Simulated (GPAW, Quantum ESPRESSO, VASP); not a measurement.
Code comparison for CsGeBr3 (P1, 5 atoms in the cell)

Self-consistent single point, at a second geometry (lattice scaled by 0.98). First geometry:

```xyz
5
Lattice="5.5333 0.0000 0.0000 0.0000 5.5333 0.0000 0.0000 0.0000 5.5333" Properties=species:S:1:pos:R:3 pbc="T T T"
Cs     0.0098     0.0185    -0.0063
Ge     2.7875     2.6565     2.8268
Br     2.8389     2.8855    -0.0114
Br     0.0249     2.8237     2.7222
Br     2.6389    -0.0843     2.7686
```

Shared settings, as Quantum ESPRESSO writes them: occupations = smearing; smearing = fd; degauss = 0.000734986 Ry; K_POINTS = automatic 3 3 3 0 0 0. Potentials and cutoffs stand in the table.

```csv
code,model,ΔF from the first geometry (meV/atom),pressure (GPa),largest force (eV/Å),gap on the mesh (eV),cutoff
Quantum ESPRESSO,"PBEsol, PseudoDojo standard norm-conserving (PBESOL) pseudopotentials",-6.4,0.29,0.319,3.253,80 Ry
GPAW,"PBEsol, GPAW PAW datasets PBEsol (made by gpaw-setup)",-6.4,0.28,0.320,3.247,550 eV
VASP,"PBEsol, VASP's PBE PAW potentials (set 64)",-5.5,0.11,0.319,3.248,300 eV
```

Size of the force on each atom (eV/Å): Sizes of forces hide their directions.

```
code                Cs1    Ge2    Br3    Br4    Br5
----------------  -----  -----  -----  -----  -----
Quantum ESPRESSO  0.029  0.164  0.249  0.210  0.319
GPAW              0.031  0.170  0.253  0.212  0.320
VASP              0.032  0.167  0.252  0.211  0.319
```

Gaps are read on the mesh. This Γ-centred 3 × 3 × 3 mesh misses the R point, where cubic halide perovskites such as this one have their band edges, so the gaps in the table are far larger than the true PBEsol gap; they serve only to compare the codes.

The spread over the programs that give each value: ΔF from the first geometry within 0.9 meV/atom; pressure within 0.18 GPa; largest force within 0.001 eV/Å; gap on the mesh within 0.006 eV.

VASP's run is marked for a possible Pulay error in its stress at this cutoff; no cutoff test was made.

The starting cell comes from a database of computed structures (which also holds hypothetical and non-ambient phases and stackings), without a prior relaxation at this level. Its atoms were displaced at random from the sites of space group no. 221. For this run, on top of that: lattice scaled by 0.98.

Left out of this page: unnamed code, ABINIT, CP2K, FLEUR and SIESTA (not drawn, or without a comparable value).
